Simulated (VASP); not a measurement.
Level of theory: PBE GGA with D3 dispersion (Becke-Johnson damping), VASP's PBE PAW potentials (set 64) (plane waves; VASP 6.6.1).

VASP input:

**POSCAR**
```
HCl
1
   12.0000000000     0.0000000000     0.0000000000
    0.0000000000    12.5000000000     0.0000000000
    0.0000000000     0.0000000000    13.0000000000
Cl H
1 1
Direct
  0.5000000000   0.5000000000   0.5492300000
  0.5000000000   0.5000000000   0.4507700000
```

INCAR:
```
PREC = Normal
IBRION = 2
ISMEAR = 0   ! Gaussian
LCHARG = .False.
NELM = 100
NSW = 70
EDIFF = 1E-5   ! SCF stop (eV)
LASPH = .True.   ! aspherical one-centre terms
NELMIN = 4
EDIFFG = -0.03
LREAL = Auto
ENCUT = 450   ! plane-wave cut-off (eV)
SYSTEM = HCl
LWAVE = .True.
SIGMA = 0.05   ! width (eV)
ALGO = Normal   ! blocked Davidson
IVDW = 12   ! D3, Becke-Johnson
GGA = PE   ! PBE
ISIF = 2
SYMPREC = 1E-4
```

**KPOINTS**
```
Automatic mesh
0
Gamma
1 1 1
0 0 0
```

POTCAR, in this order: Cl H (PBE.64 set). Program: vasp_gam.

What will the output report for the number of irreducible k-points (NKPTS), largest plane-wave count, number of space-group operations, FFT grid (NGX, NGY, NGZ)?

number of irreducible k-points (NKPTS): 1
largest plane-wave count: 21118
number of space-group operations: 4
FFT grid (NGX, NGY, NGZ): 64 × 70 × 70

The cell is a molecule in a box.
